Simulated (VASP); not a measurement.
All values below come from PBE GGA, VASP's PBE PAW potentials (set 64) (plane waves; VASP 6.6.1).

Input for VASP

**POSCAR**
```
Mg2Ge
1
    0.0000000000     3.2589000000     3.2589000000
    3.2589000000     0.0000000000     3.2589000000
    3.2589000000     3.2589000000     0.0000000000
Mg Ge
2 1
Direct
  0.2500000000   0.2500000000   0.2500000000
  0.7500000000   0.7500000000   0.7500000000
  0.0000000000   0.0000000000   0.0000000000
```

KPOINTS:
```
Automatic mesh
0
Gamma
5 5 5
0 0 0
```

**INCAR**
```
ALGO = Normal
EDIFF = 1E-6
ENCUT = 750
GGA = PE
ISIF = 2
ISMEAR = 0
LASPH = T
LCHARG = F
LMAXMIX = 4
LREAL = F
LWAVE = F
NELM = 100
PREC = Accurate
SIGMA = 0.05
SYSTEM = Mg2Ge
```

POTCAR, in this order: Mg Ge_d (PBE.64 set). Program: vasp_std.

Estimate the energy per atom (σ→0), pressure.

```yaml
energy per atom (σ→0): -2.757 eV/atom
pressure: -2.31 GPa
```

File OSZICAR:
```
...
DAV:   6    -0.835376132763E+01    0.42606E+00   -0.62042E-01   305   0.446E+00    0.167E+00
DAV:   7    -0.827037225301E+01    0.83389E-01   -0.30410E-01   325   0.390E+00    0.554E-01
DAV:   8    -0.827157396946E+01   -0.12017E-02   -0.20093E-02   300   0.247E+00    0.126E-01
DAV:   9    -0.827146532419E+01    0.10865E-03   -0.16917E-03   335   0.811E-01    0.275E-02
DAV:  10    -0.827149201708E+01   -0.26693E-04   -0.93791E-05   275   0.754E-02    0.117E-02
DAV:  11    -0.827150316122E+01   -0.11144E-04   -0.19395E-05   305   0.423E-02    0.354E-03
DAV:  12    -0.827150324128E+01   -0.80056E-07   -0.18505E-06   272   0.154E-02
   1 F= -.82715032E+01 E0= -.82715032E+01  d E =-.114861E-10
```

The compound is Mg2Ge in the antifluorite structure. The cell was not relaxed at this level. The run is one of a series of settings (ENCUT = 750 against the base run), some of them coarse on purpose.
